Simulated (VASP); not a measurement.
Method: PBE GGA, VASP's PBE PAW potentials (set 64) (plane waves; VASP 6.6.1).

The input files of a VASP run:

File KPOINTS:
```
Automatic mesh
0
Gamma
5 5 7
0 0 0
```

**POSCAR**
```
ZnF2
1
    4.8012804496    -0.0000000000     0.0000000000
   -0.0000000000     4.8012804496     0.0000000000
    0.0000000000     0.0000000000     3.1872340784
Zn F
2 4
Direct
  0.0000000000   0.0000000000   0.0000000000
  0.5000000000   0.5000000000   0.5000000000
  0.3041650265   0.3041650265   0.0000000000
  0.8041650265   0.1958349735   0.5000000000
  0.1958349735   0.8041650265   0.5000000000
  0.6958349735   0.6958349735   0.0000000000
```

INCAR:
```
SYSTEM=ZnF2
PREC=Accurate; ENCUT=620; LREAL=.FALSE.
LASPH=.TRUE.
EDIFF=1E-6; NELM=100; ALGO=Normal
LMAXMIX=4
ISMEAR=0; SIGMA=0.05
GGA=PE
IBRION=2; NSW=40; ISIF=3
EDIFFG=-0.02
LWAVE=.FALSE.; LCHARG=.FALSE.
```

POTCAR, in this order: Zn F (PBE.64 set). Program: vasp_std.

What VASP printed:

OSZICAR:
```
       N       E                     dE             d eps       ncg     rms          rms(c)
DAV:   1     0.653050434192E+03    0.65305E+03   -0.30588E+04  1488   0.256E+03
DAV:   2     0.501520904768E+02   -0.60290E+03   -0.57692E+03  1674   0.585E+02
DAV:   3    -0.243044819282E+02   -0.74457E+02   -0.73987E+02  1726   0.210E+02
DAV:   4    -0.261148781674E+02   -0.18104E+01   -0.18082E+01  1754   0.354E+01
DAV:   5    -0.261317511205E+02   -0.16873E-01   -0.16872E-01  1719   0.333E+00    0.137E+01
DAV:   6    -0.231741687863E+02    0.29576E+01   -0.90314E+00  2405   0.492E+01    0.813E+00
DAV:   7    -0.232958333180E+02   -0.12166E+00   -0.23572E+00  1523   0.110E+01    0.517E+00
DAV:   8    -0.233247052041E+02   -0.28872E-01   -0.79997E-01  2359   0.187E+01    0.203E+00
DAV:   9    -0.232504541765E+02    0.74251E-01   -0.28919E-01  2677   0.166E+01    0.195E-01
DAV:  10    -0.232563600269E+02   -0.59059E-02   -0.59995E-02  1933   0.240E+00    0.268E-01
DAV:  11    -0.232555379021E+02    0.82212E-03   -0.48706E-03  2281   0.157E+00    0.790E-02
DAV:  12    -0.232556853045E+02   -0.14740E-03   -0.14528E-03  1551   0.270E-01    0.304E-02
DAV:  13    -0.232556670091E+02    0.18295E-04   -0.56290E-05  2110   0.170E-01    0.741E-03
DAV:  14    -0.232556673412E+02   -0.33216E-06   -0.12602E-05  1722   0.124E-01    0.665E-03
DAV:  15    -0.232556667607E+02    0.58048E-06   -0.82707E-06  1865   0.733E-02
   1 F= -.23255667E+02 E0= -.23255667E+02  d E =-.232557E+02
       N       E                     dE             d eps       ncg     rms          rms(c)
DAV:   1    -0.232589485583E+02   -0.32812E-02   -0.56726E-02  1892   0.337E+00    0.439E-01
DAV:   2    -0.232560860684E+02    0.28625E-02   -0.11353E-02  1819   0.121E+00    0.129E-01
DAV:   3    -0.232558682784E+02    0.21779E-03   -0.30460E-04  1680   0.611E-01    0.713E-02
DAV:   4    -0.232557996951E+02    0.68583E-04   -0.12832E-04  2450   0.219E-01    0.157E-02
DAV:   5    -0.232558009697E+02   -0.12746E-05   -0.43364E-05  1593   0.841E-02    0.463E-03
DAV:   6    -0.232558008406E+02    0.12915E-06   -0.16353E-06   892   0.347E-02
   2 F= -.23255801E+02 E0= -.23255801E+02  d E =-.134080E-03
```

### OUTCAR
```
------------------------ aborting loop because EDIFF is reached ----------------------------------------
  FORCE on cell =-STRESS in cart. coord.  units (eV):
  Direction    XX          YY          ZZ          XY          YZ          ZX
  --------------------------------------------------------------------------------------
  Total        0.0038344      0.0038344     -0.0052665     -0.0000000      0.0000000      0.0000000
  in kB        0.0838092      0.0838092     -0.1151111     -0.0000000      0.0000000      0.0000000
  external PRESSURE =       0.0175024 kB  Pullay stress =       0.0000000 kB
  volume of cell :       73.30
      direct lattice vectors                 reciprocal lattice vectors
     4.798207032  0.000000000  0.000000000     0.208411182  0.000000000  0.000000000
    -0.000000000  4.798207032  0.000000000    -0.000000000  0.208411182  0.000000000
     0.000000000  0.000000000  3.183895572     0.000000000  0.000000000  0.314080653
 POSITION                                       TOTAL-FORCE (eV/Angst)
 -----------------------------------------------------------------------------------
      0.00000      0.00000      0.00000         0.000000     -0.000000      0.000000
      2.39910      2.39910      1.59195         0.000000     -0.000000      0.000000
      1.45961      1.45961      3.18390        -0.000739     -0.000739     -0.000000
      3.85871      0.93950      1.59195        -0.000739      0.000739      0.000000
      0.93950      3.85871      1.59195         0.000739     -0.000739      0.000000
      3.33860      3.33860      0.00000         0.000739      0.000739      0.000000
 -----------------------------------------------------------------------------------
    total drift:                               -0.000000     -0.000000     -0.000000
  FREE ENERGIE OF THE ION-ELECTRON SYSTEM (eV)
  ---------------------------------------------------
  free  energy   TOTEN  =       -23.2558008406 eV

  energy  without entropy=      -23.2558008406  energy(sigma->0) =      -23.25580084

 reached required accuracy - stopping structural energy minimisation
```
(Selected blocks of OUTCAR.)

CONTCAR:
```
ZnF2
   1.00000000000000
     4.7982070316747416    0.0000000000000000    0.0000000000000000
    -0.0000000000000000    4.7982070316747416    0.0000000000000000
     0.0000000000000000    0.0000000000000000    3.1838955718185931
  Zn              F
     2     4
Direct
     0.0000000000000000    0.0000000000000000    0.0000000000000000
     0.5000000000000000    0.5000000000000000    0.5000000000000000
     0.3041982297355768    0.3041982297355768    1.0000000000000000
     0.8041982297355768    0.1958017702644233    0.5000000000000000
     0.1958017702644233    0.8041982297355768    0.5000000000000000
     0.6958017702644232    0.6958017702644232    0.0000000000000000
```

The compound is ZnF2 in the rutile structure. This run relaxes it. Symmetry was kept, so distortions that lower it aren't found.
